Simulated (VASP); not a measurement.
VASP runs on MgI₂ (space group P-3m1) share one base input (PBE GGA, plane waves, VASP's PBE PAW potentials (set 64)) and change the settings named in each case.

**INCAR**
```
ISIF  =  2   # forces and stress, cell fixed
PREC  =  Accurate
LWAVE  =  .FALSE.
ALGO  =  Normal   # blocked Davidson
ENCUT  =  300   # plane-wave cut-off (eV)
SYSTEM  =  MgI2
LMAXMIX  =  4   # l cut-off of mixed one-centre charges
SIGMA  =  0.01   # width (eV)
EDIFF  =  1E-6
ISMEAR  =  0
GGA  =  PE   # PBE
NELM  =  100   # most electronic steps
LASPH  =  .TRUE.   # aspherical one-centre terms
LCHARG  =  .FALSE.
LREAL  =  .FALSE.
```

KPOINTS:
```
Automatic mesh
0
Gamma
7 7 4
0 0 0
```

File POSCAR:
```
MgI2
1
    4.1524640000     0.0000000000     0.0000000000
   -2.0762320000     3.5961390000     0.0000000000
    0.0000000000     0.0000000000     7.0325410000
Mg I
1 2
Direct
  0.0000000000   0.0000000000   0.0000000000
  0.3333330000   0.6666670000   0.2340800000
  0.6666670000   0.3333330000   0.7659200000
```

POTCAR, in this order: Mg I (PBE.64 set). Program: vasp_std.

| change | E(σ→0) (eV/atom) | pressure (GPa) | largest force (eV/Å) | −TS (eV) |
|---|---|---|---|---|
| base run | -2.5690 | 1.33 | 0.167 | 0.0000 |
| EDIFF = 1E-09, ENCUT = 420, KPOINTS 10×10×6 Γ-centred mesh | -2.5692 | 1.34 | 0.165 | 0.0000 |
| EDIFF = 1E-04, ENCUT = 180, ISMEAR = -1, SIGMA = 0.2, KPOINTS 6×6×6 Γ-centred mesh | -2.5668 | 1.14 | 0.179 | -0.0002 |
| EDIFF = 1E-03, ENCUT = 180, SIGMA = 0.5, KPOINTS 3×3×3 Γ-centred mesh | -2.5221 | 1.68 | 0.151 | 0.0000 |
| EDIFF = 1E-04, ENCUT = 150, KPOINTS 8×8×8 Γ-centred mesh | -2.5637 | 0.67 | 0.186 | 0.0000 |
| ENCUT = 240, GGA removed, KPOINTS 6×6×6 Γ-centred mesh, POTCAR Mg I (LDA.64 set) | -3.0198 | ___ | ___ | 0.0000 |
| AEXX = 0.2, AGGAC = 0.81, AGGAX = 0.72, ALDAC = 0.19, GGA = B3, HFRCUT = -1, ISYM = 3, LHFCALC = .TRUE., PRECFOCK = Fast, KPOINTS 3×3×3 Γ-centred mesh | -2.7580 | 2.44 | 0.139 | 0.0000 |
| AEXX = 0.25, HFSCREEN = 0.2, ISYM = 3, LHFCALC = .TRUE., PRECFOCK = Fast, KPOINTS 2×2×2 Γ-centred mesh | -2.8182 | 3.03 | 0.119 | 0.0000 |

Problem. Complete the blanks.

Solution. 
- ENCUT = 240, GGA removed, KPOINTS 6×6×6 Γ-centred mesh, POTCAR Mg I (LDA.64 set), pressure (GPa): -1.28
- ENCUT = 240, GGA removed, KPOINTS 6×6×6 Γ-centred mesh, POTCAR Mg I (LDA.64 set), largest force (eV/Å): 0.036

The 3×3×3 and 2×2×2 meshes are too coarse for converged energies and pressures, so the two hybrid rows mix the functional's effect with the mesh's. Energies of different potentials or functionals have different zeros. Unless said otherwise, spin-orbit coupling is left out, though it shifts the bands of the heavy elements here.

Left out are runs that ran out of time, are held back, or changed the cell or the kind of run, fixed moments of cells without a moment, rows past the twelfth, gaps on odd meshes, pressures of charged cells and columns that move by less than the noise.

The structure comes from a computed database's MgI2 entry; how it stands against other phases isn't given here. The cell was not relaxed at this level, forces remain on its atoms, its lattice was scaled by up to 2.5 %.
